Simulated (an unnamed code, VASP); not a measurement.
**ScGa3Te: VASP beside the unnamed code**

```xyz
5
Lattice="4.7211 0.0000 0.0000 0.0000 4.7211 0.0000 0.0000 0.0000 4.7211" Properties=species:S:1:pos:R:3 pbc="T T T"
Sc    2.3605    2.3605    2.3605
Ga    0.0000    2.3605    2.3605
Ga    2.3605    0.0000    2.3605
Ga    2.3605    2.3605    0.0000
Te    0.0000    0.0000    0.0000
```

Change from the starting cell: species swapped into the Sc3TlB type (Pm-3m, No. 221).

Alike in both runs: task relaxation of cell and atoms; functional PBE; k mesh 4 × 4 × 4; occupations gaussian, width 0.1 eV; no spin polarisation.

```csv
,VASP,unnamed code
version,VASP 6.6.1,unnamed code
potentials or method,"VASP PAW PBE potentials, release 64 (Sc_sv, Ga_d, Te)","scalar-relativistic, plane waves, PAW"
plane-wave cutoff (eV),600,420
valence electrons in the cell,56,66
```

|  | VASP | unnamed code | unnamed code less VASP |
| --- | --- | --- | --- |
| gap on the k mesh at the Fermi level, each at its own relaxed structure (eV) | none | none | - |
| relaxed volume (Å³/atom) | 30.27 | 29.93 | -0.347 |
| relaxed cell length with the largest relative difference (Å) | 5.329 | 5.309 | -0.0204 |
| energy change over the relaxation (meV/atom) | -423 | -417 | +6.1 |

A gap of «none» marks a metal or a gap that the smearing closes. The two sets of potentials don't hold the same shells in valence.

Caveats: the volume moved by over 15 % (VASP). The runs have no spin-orbit coupling, so splittings on Te are missing.

Time and hardware:

|  | VASP | unnamed code |
| --- | --- | --- |
| wall time | not given | 26 s |
| run on | 1 core | 1 thread |
| processor | Intel Xeon Platinum 8488C (Sapphire Rapids) | Arm Neoverse V1 |
| launch command | `mpirun -np 1 vasp_std > vasp.out` | `dft run input.yaml --threads 1 --pin off --max-ram 2560MiB --backend cpu --events-out ev --progress --plain --runs-dir out` |

Each run was timed once on a shared host, so it is rough. The unnamed code's time covers its whole relaxation, of 7 steps. The unnamed code was a development build. These times show the scale of the cost.
